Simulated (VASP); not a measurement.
These are PBE GGA, VASP's PBE PAW potentials (set 64) (plane waves; VASP 6.6.1) values and carry that method's errors.

Input for VASP

### POSCAR
```
Ca(111) slab
1.0
  3.9066755651   0.0000000000   0.0000000000
 -1.9533377826   3.3832799564   0.0000000000
  0.0000000000   0.0000000000  24.4211718844
Ca
3
Direct
  0.3333330000   0.6666670000   0.3693840000
  0.0000000000   0.0000000000   0.5000000000
  0.6666670000   0.3333330000   0.6306160000
```

### KPOINTS
```
Automatic mesh
0
Gamma
8 8 1
0 0 0
```

### INCAR
```
ALGO  =  Normal
DIPOL  =  0.5 0.5 0.5
EDIFF  =  1E-5
EDIFFG  =  -0.03
ENCUT  =  400
GGA  =  PE
IBRION  =  2
IDIPOL  =  3
ISIF  =  2
ISMEAR  =  1
LASPH  =  T
LCHARG  =  F
LDIPOL  =  T
LREAL  =  F
LWAVE  =  T
NELM  =  100
NELMIN  =  4
NSW  =  50
PREC  =  Normal
SIGMA  =  0.1
SYSTEM  =  Ca(111) slab
```

POTCAR, in this order: Ca_sv (PBE.64 set). Program: vasp_std.

The resulting files:

**OSZICAR**
```
       N       E                     dE             d eps       ncg     rms          rms(c)
DAV:   1     0.156239268605E+03    0.15624E+03   -0.14139E+04   580   0.101E+03
DAV:   2     0.902900887212E+01   -0.14721E+03   -0.14492E+03   407   0.297E+02
DAV:   3    -0.447598549178E+01   -0.13505E+02   -0.13214E+02   731   0.504E+01
DAV:   4    -0.560591506881E+01   -0.11299E+01   -0.11203E+01   536   0.196E+01
DAV:   5    -0.571494846027E+01   -0.10903E+00   -0.10890E+00   672   0.442E+00    0.402E+00
DAV:   6    -0.513623318496E+01    0.57872E+00   -0.27591E+00   501   0.742E+00    0.244E+00
DAV:   7    -0.504309604768E+01    0.93137E-01   -0.40222E-01   528   0.359E+00    0.128E+00
DAV:   8    -0.502980316380E+01    0.13293E-01   -0.18353E-01   520   0.182E+00    0.329E-01
DAV:   9    -0.502798672918E+01    0.18164E-02   -0.19874E-02   642   0.711E-01    0.169E-01
DAV:  10    -0.502892074900E+01   -0.93402E-03   -0.48931E-03   536   0.355E-01    0.557E-02
DAV:  11    -0.502930977293E+01   -0.38902E-03   -0.56201E-04   661   0.103E-01    0.380E-02
DAV:  12    -0.502956704820E+01   -0.25728E-03   -0.38174E-04   480   0.916E-02    0.231E-02
DAV:  13    -0.502961653325E+01   -0.49485E-04   -0.13864E-04   504   0.496E-02    0.141E-02
DAV:  14    -0.502971748829E+01   -0.10096E-03   -0.88616E-05   408   0.424E-02    0.641E-03
DAV:  15    -0.502973028712E+01   -0.12799E-04   -0.19615E-05   362   0.162E-02    0.546E-03
DAV:  16    -0.502976317580E+01   -0.32889E-04   -0.95930E-06   330   0.122E-02    0.183E-03
DAV:  17    -0.502976957677E+01   -0.64010E-05   -0.17556E-06   281   0.490E-03
   1 F= -.50297696E+01 E0= -.50304867E+01  d E =-.502977E+01
       N       E                     dE             d eps       ncg     rms          rms(c)
DAV:   1    -0.503026979684E+01   -0.50662E-03   -0.14072E-01   380   0.302E+00    0.707E-02
DAV:   2    -0.503054338208E+01   -0.27359E-03   -0.34432E-03   418   0.458E-01    0.284E-02
DAV:   3    -0.503054745181E+01   -0.40697E-05   -0.11319E-04   584   0.593E-02    0.113E-02
DAV:   4    -0.503055075763E+01   -0.33058E-05   -0.51252E-06   302   0.134E-02
   2 F= -.50305508E+01 E0= -.50312870E+01  d E =-.781181E-03
       N       E                     dE             d eps       ncg     rms          rms(c)
DAV:   1    -0.503019181971E+01    0.35563E-03   -0.12670E+00   380   0.906E+00    0.211E-01
DAV:   2    -0.503263046498E+01   -0.24386E-02   -0.30825E-02   386   0.137E+00    0.853E-02
DAV:   3    -0.503265004089E+01   -0.19576E-04   -0.10006E-03   613   0.178E-01    0.339E-02
DAV:   4    -0.503267227489E+01   -0.22234E-04   -0.48482E-05   509   0.391E-02    0.110E-02
DAV:   5    -0.503267686852E+01   -0.45936E-05   -0.83311E-06   375   0.129E-02
   3 F= -.50326769E+01 E0= -.50334829E+01  d E =-.290729E-02
       N       E                     dE             d eps       ncg     rms          rms(c)
DAV:   1    -0.502617389817E+01    0.64984E-02   -0.50780E+00   380   0.181E+01    0.418E-01
DAV:   2    -0.503588911913E+01   -0.97152E-02   -0.12237E-01   380   0.275E+00    0.169E-01
DAV:   3    -0.503594829899E+01   -0.59180E-04   -0.38180E-03   602   0.356E-01    0.680E-02
DAV:   4    -0.503603676669E+01   -0.88468E-04   -0.19906E-04   514   0.787E-02    0.221E-02
DAV:   5    -0.503604977461E+01   -0.13008E-04   -0.38797E-05   474   0.266E-02    0.549E-03
DAV:   6    -0.503605099260E+01   -0.12180E-05   -0.62158E-06   316   0.158E-02
   4 F= -.50360510E+01 E0= -.50370434E+01  d E =-.628142E-02
       N       E                     dE             d eps       ncg     rms          rms(c)
DAV:   1    -0.500034887119E+01    0.35701E-01   -0.20413E+01   380   0.363E+01    0.822E-01
DAV:   2    -0.503839412397E+01   -0.38045E-01   -0.47593E-01   388   0.550E+00    0.335E-01
DAV:   3    -0.503855481396E+01   -0.16069E-03   -0.14223E-02   588   0.708E-01    0.138E-01
DAV:   4    -0.503885401890E+01   -0.29920E-03   -0.95008E-04   509   0.161E-01    0.457E-02
DAV:   5    -0.503891065927E+01   -0.56640E-04   -0.17796E-04   610   0.566E-02    0.991E-03
DAV:   6    -0.503890958216E+01    0.10771E-05   -0.26748E-05   370   0.315E-02
   5 F= -.50389096E+01 E0= -.50403244E+01  d E =-.914001E-02
```

OUTCAR:
```
------------------------ aborting loop because EDIFF is reached ----------------------------------------
  FORCE on cell =-STRESS in cart. coord.  units (eV):
  Direction    XX          YY          ZZ          XY          YZ          ZX
  --------------------------------------------------------------------------------------
  Total        0.1414242      0.1414241     -0.0345842     -0.0000000      0.0000000      0.0000000
  in kB        0.7019763      0.7019761     -0.1716628     -0.0000000      0.0000000      0.0000000
  external PRESSURE =       0.4107632 kB  Pullay stress =       0.0000000 kB
  volume of cell :      322.78
      direct lattice vectors                 reciprocal lattice vectors
     3.906675565  0.000000000  0.000000000     0.255972113  0.147785583  0.000000000
    -1.953337783  3.383279956  0.000000000     0.000000000  0.295571166  0.000000000
     0.000000000  0.000000000 24.421171884     0.000000000  0.000000000  0.040948076
 POSITION                                       TOTAL-FORCE (eV/Angst)
 -----------------------------------------------------------------------------------
     -0.00000      2.25552      9.11656         0.000000      0.000000     -0.002868
      0.00000      0.00000     12.21059        -0.000000      0.000000      0.000000
      1.95334      1.12776     15.30461        -0.000000     -0.000000      0.002868
 -----------------------------------------------------------------------------------
    total drift:                               -0.000000      0.000000      0.000000
  FREE ENERGIE OF THE ION-ELECTRON SYSTEM (eV)
  ---------------------------------------------------
  free  energy   TOTEN  =        -5.0389095822 eV

  energy  without entropy=       -5.0431539262  energy(sigma->0) =       -5.04032436

 reached required accuracy - stopping structural energy minimisation
```
(Selected blocks of OUTCAR.)

CONTCAR:
```
Ca(111) slab
   1.00000000000000
     3.9066755651000000    0.0000000000000000    0.0000000000000000
    -1.9533377826000000    3.3832799564000000    0.0000000000000000
     0.0000000000000000    0.0000000000000000   24.4211718843999996
  Ca
     3
Direct
     0.3333330000000032    0.6666669999999968    0.3733055202777779
     0.0000000000000000    0.0000000000000000    0.5000000000000000
     0.6666669999999968    0.3333330000000032    0.6266944797222221
```

The cell is a thin slab with vacuum, built from Ca (fcc): (111) face.
